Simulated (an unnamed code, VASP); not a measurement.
## Cross-check of CdAsPd3 between VASP and the unnamed code

One calculation is typed for both programs; each brings its own data sets. How far apart do they land? The cell is taken from a series of runs on this material, whose earlier steps may have relaxed, scaled, displaced or heated it; both programs get it as it stands.

Calculated with the unnamed code; plane waves, with VASP 6.6.1 beside it; PBE.

## (1) The structure

The structure is cubic, space group Pm-3m (No. 221). The conventional cell has a = 4.283 Å, b = 4.283 Å, c = 4.283 Å, α = 90.00°, β = 90.00°, γ = 90.00°. Cd has 12 Pd at 3.03 Å nearest. Nearest to Pd lie 2 As at 2.14 Å and 8 Pd at 3.03 Å and 4 Cd at 3.03 Å. As has 6 Pd at 2.14 Å nearest. Farther neighbours are not listed.

## (2) the unnamed code: relaxation of cell and atoms, PBE

The unnamed code runs on its default PAW (the set named soft_2) files.

The relaxed volume is the usual yardstick between codes: in a stiff, nearly cubic crystal its relative difference is about their pressure difference at one cell divided by the bulk modulus.

input.yaml reads:

```yaml
crystal:
  lattice:
    - [4.283, 0.0, 0.0]
    - [0.0, 4.283, 0.0]
    - [0.0, 0.0, 4.283]
  atoms:
    - { symbol: Cd, position: [0.0, 0.0, 0.0] }
    - { symbol: Pd, position: [0.5, 0.5, 0.0] }
    - { symbol: Pd, position: [0.5, 0.0, 0.5] }
    - { symbol: Pd, position: [0.0, 0.5, 0.5] }
    - { symbol: As, position: [0.5, 0.5, 0.5] }
kpoints:
  mp_grid: { grid: [6, 6, 6] }
scf:
  occupations: { method: fermi_dirac, width: 0.05 }
hamiltonian:
  xc: pbe
  pseudopotentials: { kind: paw }
relax:
  f_tol: 0.015
  max_steps: 70
  cell: {}
output:
  forces: true
  stress: true
```

Command:

```sh
> dft run input.yaml --threads 4 --pin off --max-ram 8192MiB --backend cpu --events-out ev --progress --plain --runs-dir out
```

Numbers of over 12 decimals in the logs are rounded to 6 here.

Output:

```text
Engine: dft, aarch64-unknown-linux-gnu
Pseudopotentials: kind: paw
Pseudopotential: Cd, paw, valence charge 20, recommended cutoff 420 eV (normal), Cd.paw
Pseudopotential: Pd, paw, valence charge 18, recommended cutoff 420 eV (normal), Pd.paw
Pseudopotential: As, paw, valence charge 15, recommended cutoff 420 eV (normal), As.paw
Functional definition: PBE
  parameter kappa = 0.804
  parameter beta = 0.066725
  exchange = pbe_x(kappa = kappa, mu = beta*pi^2/3)
  correlation = pbe_c(beta = beta)
Crystal: 5 atoms, lattice volume = 78.568 Å³
Basis set: ecut = 420 eV, 1551 PW (Γ), exchange–correlation on 60×60×60 points (8 copies of the dense FFT grid, shifted against one another)
Bands: 54, of which v1, the nominal top of the filled ones, is band 45 counted from 1 (44 counted from 0)
Symmetry: 48 space group operations
Space group: Pm-3m (ITA 221), of the structure as read, at distance tolerance 4.3e-5 Å
k-points: 20 of 216
Non-local potential: Cd, projectors of the file, l = 0: 3, l = 1: 2, l = 2: 2, l = 3: 1
Non-local potential: Pd, projectors of the file, l = 0: 2, l = 1: 2, l = 2: 2, l = 3: 1
Non-local potential: As, projectors of the file, l = 0: 2, l = 1: 2, l = 2: 3, l = 3: 1
PAW form: soft (Blöchl's): semilocal exchange-correlation on the pseudo side does not see the compensation charge
PAW one-centre angular grid: Cd, 590 points (default); XC on 64 Gauss nodes
PAW one-centre angular grid: Pd, 590 points (default); XC on 64 Gauss nodes
PAW one-centre angular grid: As, 590 points (default); XC on 64 Gauss nodes
Initial density: superposition of atomic densities (neutral atoms: chi_scale 0, normalization atom), corrected by the library's trained network
Initial wavefunctions: pseudopotential atomic-orbital guess
Functional: x = pbe(κ = 0.804, μ = 0.219515), c = pbe(β = 0.066725)
SCF iter   1: F=—  HF=-34026.962378 eV  |F-HF|=—  |Δ(HF+E_count)|=         —  Δρ=3.45e-3  dr2=1.31e-2  ethr=1.77e-3  ⟨swp⟩=6.0  Hψ=4128  notcnv=0  defer=4
preconditioner: auto → Resta (q_TF=auto, 2.786 Å⁻¹)  ε∞=7.6  [insulator: Δε(μ)=0.190 eV  Ē_g=11.183 eV  σ=0.050 eV  W_gap=0.73  n_scr=26 (ndim 8)  ℏωp=28.7 eV  f_vac=0.000  D(μ)=1.49/eV (n_scr^D=6)  ε∞_Penn≈7.6]
SCF iter   2: F=—  HF=-34026.960545 eV  |F-HF|=—  |Δ(HF+E_count)|=   1.83e-3  Δρ=1.96e-3  dr2=4.71e-3  ethr=1.47e-5  ⟨swp⟩=1.6  Hψ=1295  notcnv=0  defer=28
SCF iter   3: F=—  HF=-34026.959635 eV  |F-HF|=—  |Δ(HF+E_count)|=   9.10e-4  Δρ=4.33e-4  dr2=2.57e-4  ethr=5.29e-6  ⟨swp⟩=2.0  Hψ=1500  notcnv=0  defer=28
SCF iter   4: F=—  HF=-34026.959438 eV  |F-HF|=—  |Δ(HF+E_count)|=   1.98e-4  Δρ=1.62e-4  dr2=8.39e-6  ethr=2.89e-7  ⟨swp⟩=2.0  Hψ=1577  notcnv=0  defer=28
SCF iter   5: F=—  HF=-34026.959501 eV  |F-HF|=—  |Δ(HF+E_count)|=   6.30e-5  Δρ=4.71e-5  dr2=1.09e-6  ethr=9.43e-9  ⟨swp⟩=2.0  Hψ=1526  notcnv=0  defer=28
SCF iter   6: F=-34026.959501 eV  HF=-34026.959501 eV  |F-HF|=1.66e-8  |Δ(HF+E_count)|=   2.56e-7  Δρ=1.05e-5  dr2=9.10e-8  ethr=1.12e-10  ⟨swp⟩=3.0  Hψ=3985  notcnv=0
SCF 1 converged in 6 iterations: F = -34026.959501 eV  dr2 = 9.10e-8
  greatest PAW one-centre occupation: 1.000 electrons in one spin orbital (limit 2), on the Cd atom at site 0 (counted from 0), in its partial waves of l = 0
relax step   1: F+E_penalty+E_count = -34026.95950083 eV  Δ(F+E_penalty+E_count) = +0.000e0 eV  max|allowed force component| = 3.113e-28 eV/Å  Δτ_max = 0.0000 Å  P = +44.635 GPa  Ω = 78.568 Å³  (6 SCF iters, dr2 threshold 1.00e-7 eV, accepted)
[...]
relax step   7: F+E_penalty+E_count = -34029.37784233 eV  Δ(F+E_penalty+E_count) = -7.894e-4 eV  max|allowed force component| = 1.748e-28 eV/Å  Δτ_max = 0.0000 Å  P = +0.056 GPa  Ω = 100.831 Å³  energy of the carried Pulay correction = -1.784e-4 eV  (6 SCF iters, dr2 threshold 5.00e-7 eV, accepted)
[...]
relax step   8: F+E_penalty+E_count = -34029.37783295 eV  Δ(F+E_penalty+E_count) = +9.379e-6 eV  max|allowed force component| = 5.356e-29 eV/Å  Δτ_max = 0.0000 Å  P = +0.004 GPa  Ω = 100.887 Å³  energy of the carried Pulay correction = -1.983e-4 eV  (6 SCF iters, dr2 threshold 7.79e-9 eV, accepted)
[...]
relax step   9: F+E_penalty+E_count = -34029.37801290 eV  Δ(F+E_penalty+E_count) = -1.799e-4 eV  max|allowed force component| = 1.651e-29 eV/Å  Δτ_max = 0.0000 Å  P = -0.001 GPa  Ω = 100.887 Å³  stress off target by 8.57e-4 GPa  SCF on the basis re-selected at this cell (its energy is not comparable with the rows above)  (8 SCF iters)
basis re-selected at this cell: Δ(F+E_penalty+E_count) = -1.799e-4 eV, ΔP = -0.005 GPa vs the last step (what re-selecting the basis moved, of the pressure what is left beyond the Pulay correction that the steps carried, after the strain that the cell walked since its last selection, with what the two solves' SCF thresholds leave and, on support functions, any second-order correction that the steps lacked; it is no m [...]
SCF converged after 8 iterations
Free energy (F): -34029.378013 eV
Harris-Foulkes:  -34029.378013 eV  (|F-HF|=0.00e0)
Internal energy: -34029.362706 eV  (E = F + TS)
E sigma→0 (E₀):  -34029.370359 eV
Entropy (-TS):   -0.015307 eV (-3.061 meV/atom)
Fermi energy:    13.494582 eV
--- Per-component energies (eV) ---
  E_band       = -1363.252845
  E_kinetic    = 2151.385920
  E_local      = -11855.597602  (includes V_loc(G=0)·N_el)
  E_nonlocal   = 19.643942
  E_hartree    = 5279.309152
  E_xc         = -759.633797
  E_vxc        = -932.529528  (∫ρ·V_xc dr)
  E_paw        = -17174.695122  (= ΣΔE_a)
  E_vpaw       = -1304.774563  (= ΣTr[D̂ρ^β])
  E_aug_tail   = 0.000685  (compensation charges beyond the density's cutoff)
  E_ewald      = -11689.775883
  E_smearing   = -0.015307  (= −TS)
  E_closure    = -0.000000  (closes the sum)
  Σ components = -34029.378013   (vs F -34029.378013, Δ=0.00e0)
--- Forces (eV/Å), atoms counted from 1 ---
  atom   1  Cd     0.00000000     0.00000000     0.00000000
  atom   2  Pd     0.00000000     0.00000000     0.00000000
  atom   3  Pd     0.00000000    -0.00000000     0.00000000
  atom   4  Pd     0.00000000     0.00000000     0.00000000
  atom   5  As    -0.00000000     0.00000000    -0.00000000
  max |Σ_I F_I| component: 2.41e-29 eV/Å
--- Stress (GPa, compression-positive) ---
       -0.000857       0.000000       0.000000
        0.000000      -0.000857       0.000000
        0.000000       0.000000      -0.000857
  P = ⅓ Tr σ = -0.0009 GPa (-0.009 kbar)
--- Relaxed structure (7 steps of the walk, 7 accepted, 2 SCFs on fresh bases) ---
  F+E_penalty+E_count = -34029.37801290 eV   max|allowed force component| = 1.651e-29 eV/Å   (the final SCF, on the basis selected at the relaxed cell)
  cell:  # Å, volume = 100.8875 Å³
    - [4.655279, 0, 0]
    - [0, 4.655279, 0]
    - [0, 0, 4.655279]
  atoms:
    - { symbol: Cd, position: [0, 0, 0] }
    - { symbol: Pd, position: [0.5, 0.5, 0] }
    - { symbol: Pd, position: [0.5, 0, 0.5] }
    - { symbol: Pd, position: [0, 0.5, 0.5] }
    - { symbol: As, position: [0.5, 0.5, 0.5] }
```

Wall time 12 s (4 threads of Arm Neoverse V1, shared host); peak memory 0.5 GiB.

Reading the cycles: dr2 is the Hartree energy of the density residual (eV), the measure of convergence; HF is the Harris–Foulkes estimate of the energy, which meets the free energy F at convergence.

## (3) VASP: relaxation of cell and atoms, PBE

The same cell, functional, mesh and smearing now go to VASP, with its own data sets.

Lines of VASP's logs that name or quote its potential files are left out.

INCAR reads:

```
  ALGO = Normal
  EDIFF = 1E-7
  EDIFFG = -0.015
  ENCUT = 600
  GGA = PE
  IBRION = 2
  ISIF = 3
  ISMEAR = -1
  LASPH = True
  LCHARG = False
  LREAL = False
  LWAVE = False
  NELM = 80
  NSW = 90
  PREC = Accurate
  SIGMA = 0.05
```

POSCAR reads:

```
CdAsPd3
1.0
    4.2830000000      0.0000000000      0.0000000000
    0.0000000000      4.2830000000      0.0000000000
    0.0000000000      0.0000000000      4.2830000000
Cd Pd As
1 3 1
Direct
    0.0000000000      0.0000000000      0.0000000000
    0.5000000000      0.5000000000      0.0000000000
    0.5000000000      0.0000000000      0.5000000000
    0.0000000000      0.5000000000      0.5000000000
    0.5000000000      0.5000000000      0.5000000000
```

KPOINTS reads:

```
k-points
0
Gamma
  6 6 6
```

Potentials, in the order of the species: Cd, Pd and As (PBE family, release 64).

Command:

```sh
> mpirun -np 1 vasp_std > vasp.out
```

Output:

```text
[banner, memory and clock lines left out]
POSCAR found type information on POSCAR CdPdAs
 POSCAR found :  3 types and       5 ions
 LDA part: xc-table for (Slater+PW92), standard interpolation
 POSCAR, INCAR and KPOINTS ok, starting setup
 FFT: planning ... GRIDC
 FFT: planning ... GRID_SOFT
 FFT: planning ... GRID
 WAVECAR not read
 entering main loop
N       E                     dE             d eps       ncg     rms          rms(c)
DAV:   1     0.375836977824E+03    0.37584E+03   -0.26299E+04  1128   0.183E+03
DAV:   2    -0.519836791521E+01   -0.38104E+03   -0.36382E+03  1176   0.412E+02
DAV:   3    -0.198264024979E+02   -0.14628E+02   -0.14169E+02  1268   0.847E+01
DAV:   4    -0.199990061772E+02   -0.17260E+00   -0.17244E+00  1200   0.830E+00
DAV:   5    -0.200013937187E+02   -0.23875E-02   -0.23864E-02  1284   0.101E+00    0.211E+01
DAV:   6    -0.189606750146E+02    0.10407E+01   -0.22391E+00  1268   0.150E+01    0.112E+01
DAV:   7    -0.188249385957E+02    0.13574E+00   -0.48172E-01  1252   0.515E+00    0.381E+00
DAV:   8    -0.188067039382E+02    0.18235E-01   -0.66198E-02  1220   0.267E+00    0.587E-01
DAV:   9    -0.188062541528E+02    0.44979E-03   -0.24732E-03  1240   0.396E-01    0.328E-01
DAV:  10    -0.188062334179E+02    0.20735E-04   -0.37864E-04  1200   0.128E-01    0.792E-02
DAV:  11    -0.188062467461E+02   -0.13328E-04   -0.77058E-05  1248   0.928E-02    0.141E-02
DAV:  12    -0.188062445932E+02    0.21529E-05   -0.54099E-06  1228   0.232E-02    0.458E-03
DAV:  13    -0.188062436347E+02    0.95852E-06   -0.13669E-06  1224   0.952E-03    0.117E-03
DAV:  14    -0.188062438097E+02   -0.17503E-06   -0.17526E-07   776   0.430E-03    0.362E-04
DAV:  15    -0.188062437549E+02    0.54854E-07   -0.14218E-08   616   0.728E-04
   1 F= -.18806244E+02 E0= -.18799132E+02  d E =-.188062E+02
[...]
2 F= -.18997460E+02 E0= -.18981513E+02  d E =-.191217E+00
[...]
3 F= -.21271688E+02 E0= -.21263865E+02  d E =-.246544E+01
[...]
4 F= -.21278717E+02 E0= -.21271062E+02  d E =-.247247E+01
       N       E                     dE             d eps       ncg     rms          rms(c)
DAV:   1    -0.213027497897E+02   -0.24033E-01   -0.40672E-01  1124   0.557E+00    0.104E+00
DAV:   2    -0.212815425917E+02    0.21207E-01   -0.11379E-01  1124   0.278E+00    0.300E-01
DAV:   3    -0.212799878992E+02    0.15547E-02   -0.59848E-03  1124   0.678E-01    0.188E-01
DAV:   4    -0.212798123791E+02    0.17552E-03   -0.46517E-04  1184   0.116E-01    0.113E-01
DAV:   5    -0.212797887540E+02    0.23625E-04   -0.64543E-05  1168   0.511E-02    0.290E-02
DAV:   6    -0.212797927870E+02   -0.40330E-05   -0.17137E-05  1148   0.272E-02    0.531E-03
DAV:   7    -0.212797928235E+02   -0.36512E-07   -0.76438E-07  1176   0.755E-03
   5 F= -.21279793E+02 E0= -.21272228E+02  d E =-.247355E+01
[... lines that VASP prints between these steps are left out, but for these:]
 ZBRENT: interpolating
 ZBRENT: interpolating
 reached required accuracy - stopping structural energy minimisation
```

(Continued in part 2 of 2.)

[Lines on the potential files, build, host, timing and source positions are cut from VASP's logs without a mark.]

[Logs are printed without paths, hosts, clocks, repeated set-up lines and the standing remarks that a program may print on its own settings, such as how far it seeks lower states.]

[Hosts, paths, dates, database ids (printed as entryN), source tags and the programs' standing remarks are cut or masked in the printed files.]

[VASP runs that did not converge can be left out without a line of their own.]
